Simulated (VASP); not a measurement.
Wanted: the native input for a VASP 6.6.1 run.

```
Task                   : single point
Functional             : PBEsol
Potentials or basis    : VASP PAW PBE potentials, release 64 (Y_sv, Te)
Cutoff                 : 520 eV
k mesh                 : 8 × 8 × 8
Occupations            : gaussian, width 0.05 eV
Spin                   : no spin polarisation
Dipole correction      : no
Further INCAR settings : ALGO = Normal; EDIFF = 1e-06; NBANDS = 16
```

The structure of YTe lies in POSCAR:

```
YTe
1.0
    3.6548235031      0.0000000000      0.0000000000
    0.0000000000      3.6548235031      0.0000000000
    0.0000000000      0.0000000000      3.6548235031
Y Te
1 1
Direct
    0.0000000000      0.0000000000      0.0000000000
    0.5000000000      0.5000000000      0.5000000000
```

The cell comes from a database or a generator and needn't be the stable form of this composition.

One way to write it, as run:

INCAR

```
SYSTEM = YTe
PREC = Accurate
ENCUT = 520
EDIFF = 1E-6
ISMEAR = 0
SIGMA = 0.05
LREAL = .FALSE.
LASPH = .TRUE.
NELM = 80
ALGO = Normal
ISIF = 2
LWAVE = .FALSE.
LCHARG = .FALSE.
GGA = PS
NBANDS = 16
```

KPOINTS

```
Automatic mesh
0
G
  8 8 8
  0 0 0
```

Potentials or basis: VASP PAW PBE potentials, release 64 (Y_sv, Te).

The run is started by

```sh
$ cat potpaw_PBE.64/Y_sv/POTCAR potpaw_PBE.64/Te/POTCAR > POTCAR
$ mpirun -np 1 vasp_std > vasp.out
```

Results of the run:

* Pressure: 4.8 GPa
* Band gap on the k mesh: none (metal or under the smearing width)

Caveat: the PAW data sets were made with another functional, which shifts forces and pressure a little.

Run time: 44 s on 1 thread of AMD EPYC 7R43 64-Core Processor (Zen 3) (shared host), peak memory 0.15 GiB.
